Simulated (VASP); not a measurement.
Write the native input for VASP 6.6.1 that does the following.

```yaml
Task: single point
Functional: PBE
Potentials_or_basis: VASP PAW PBE potentials, release 64 (Pt, F)
Cutoff: 520 eV
k_mesh: 6 × 6 × 6
Occupations: gaussian, width 0.05 eV
Spin: collinear spin, random start
Starting_moments: "[0.36, 0.0, 0.0] μB"
Hubbard_terms: Pt d U = 3 eV
Further_INCAR_settings: ALGO = Normal; EDIFF = 1e-07
```

The structure of PtF2 lies in POSCAR:

```
PtF2
1.0
    0.0000000000      2.5525506100      2.5525506100
    2.5525506100      0.0000000000      2.5525506100
    2.5525506100      2.5525506100      0.0000000000
Pt F
1 2
Direct
    0.0000000000      0.0000000000      0.0000000000
    0.2500000000      0.2500000000      0.2500000000
    0.7500000000      0.7500000000      0.7500000000
```

The cell comes from a database or a generator and needn't be the stable form of this composition.

These files were run (other wordings do the same):

INCAR

```
  PREC = Accurate
  ENCUT = 520
  EDIFF = 1E-7
  ISMEAR = 0
  SIGMA = 0.05
  LREAL = False
  LASPH = True
  NELM = 60
  ALGO = Normal
  ISIF = 2
  LWAVE = False
  LCHARG = True
  ISPIN = 2
  MAGMOM = 0.36 0 0
  LORBIT = 11
  LMAXMIX = 4
  LDAU = True
  LDAUTYPE = 2
  LDAUL = 2 -1
  LDAUU = 3 0
  LDAUJ = 0 0
  LDAUPRINT = 1
  GGA = PE
  LELF = True
  LVHAR = True
```

KPOINTS

```
Automatic mesh
0
Gamma
  6 6 6
```

Potentials or basis: VASP PAW PBE potentials, release 64 (Pt, F).

Run with:

```sh
$ cat potpaw_PBE.64/Pt/POTCAR potpaw_PBE.64/F/POTCAR > POTCAR
$ mpirun -np 1 vasp_std > vasp.out
```

Results of the run:

```
Pressure                                              : 35.8 GPa
Band gap on the k mesh                                : none (metal or under the smearing width)
Net moment                                            : 2.01 μB per cell
Site moments                                          : Pt +1.59; F +0.22 μB
Valence electrons inside the program's atomic spheres : Pt 8.97; F 6.07
```

Caveat: the pressure on the cell as given is tens of GPa.

Run time: 24 s on 1 thread of AMD EPYC 7R43 64-Core Processor (Zen 3), on a shared host, peak memory 0.14 GiB.
